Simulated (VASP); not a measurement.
Consider the following.

```yaml
crystal:
  lattice:
    - [1.66146, -2.87773, 0.00000]
    - [1.66146, 2.87773, 0.00000]
    - [0.00000, 0.00000, 5.17413]
  atoms:
    - { symbol: Sc, position: [0.33333, 0.66667, 0.25000] }
    - { symbol: Sc, position: [0.66667, 0.33333, 0.75000] }
```

Calculation: r2SCAN+rVV10, VASP's PBE PAW potentials (set 64) (plane waves; VASP 6.6.1). Settings: 520 eV cut-off, 14×14×8 Γ-centred mesh, tetrahedra with Blöchl corrections, potentials Sc_sv.

Tabulate the total density of states (states/eV per cell), up to about 1 eV above the Fermi level, against energy (eV; zero at the valence-band maximum or, without a gap, the Fermi level).

| E (eV) | DOS (states/eV) |
|---|---|
| -9.98 | 0.00 |
| -9.78 | 0.00 |
| -9.59 | 0.00 |
| -9.49 | 0.00 |
| -9.30 | 0.00 |
| -9.11 | 0.00 |
| -8.91 | 0.00 |
| -8.81 | 0.00 |
| -8.62 | 0.00 |
| -8.43 | 0.00 |
| -8.23 | 0.00 |
| -8.14 | 0.00 |
| -7.94 | 0.00 |
| -7.75 | 0.00 |
| -7.55 | 0.00 |
| -7.46 | 0.00 |
| -7.26 | 0.00 |
| -7.07 | 0.00 |
| -6.88 | 0.00 |
| -6.78 | 0.00 |
| -6.58 | 0.00 |
| -6.39 | 0.00 |
| -6.20 | 0.00 |
| -6.10 | 0.00 |
| -5.91 | 0.00 |
| -5.71 | 0.00 |
| -5.52 | 0.00 |
| -5.33 | 0.09 |
| -5.23 | 0.12 |
| -5.03 | 0.17 |
| -4.84 | 0.20 |
| -4.65 | 0.24 |
| -4.55 | 0.26 |
| -4.36 | 0.29 |
| -4.16 | 0.33 |
| -3.97 | 0.36 |
| -3.87 | 0.38 |
| -3.68 | 0.42 |
| -3.48 | 0.46 |
| -3.29 | 0.50 |
| -3.19 | 0.52 |
| -3.00 | 0.58 |
| -2.81 | 0.63 |
| -2.61 | 0.70 |
| -2.51 | 0.74 |
| -2.32 | 0.83 |
| -2.13 | 0.96 |
| -1.93 | 1.15 |
| -1.83 | 1.38 |
| -1.64 | 1.57 |
| -1.45 | 1.59 |
| -1.25 | 1.67 |
| -1.16 | 1.77 |
| -0.96 | 1.96 |
| -0.77 | 2.15 |
| -0.57 | 2.21 |
| -0.38 | 3.63 |
| -0.28 | 3.73 |
| -0.09 | 3.84 |
| 0.10 | 4.32 |
| 0.30 | 2.05 |
| 0.39 | 1.79 |
| 0.59 | 1.47 |
| 0.78 | 1.54 |
| 0.98 | 2.15 |
Within 2 eV below the Fermi level the largest weight inside VASP's projection spheres is Sc d.

The compound is Sc in the hcp structure. It was relaxed first, and run without spin polarisation.
